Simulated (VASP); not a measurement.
Data:

```
CELL_PARAMETERS angstrom
      1.83595    -3.17995     0.00000
      1.83595     3.17995     0.00000
      0.00000     0.00000     6.21858
ATOMIC_POSITIONS crystal
  Sn 0.00000 0.00000 0.00000
  S  0.33333 0.66667 0.23501
  S  0.66667 0.33333 0.76499
```

These are r2SCAN meta-GGA, VASP's PBE PAW potentials (set 64) (plane waves; VASP 6.6.1) values and carry that method's errors. Numerical set-up: 480 eV cut-off, 6×6×4 Γ-centred mesh, Gaussian smearing of 0.050 eV, potentials Sn_d S.

Problem. Predict the energy per atom (σ→0).

Solution. 
```yaml
energy per atom (σ→0): -14.076 eV/atom
```

The compound is SnS2 in the 1T layered structure. It was relaxed first, which changed the volume by +7 %.
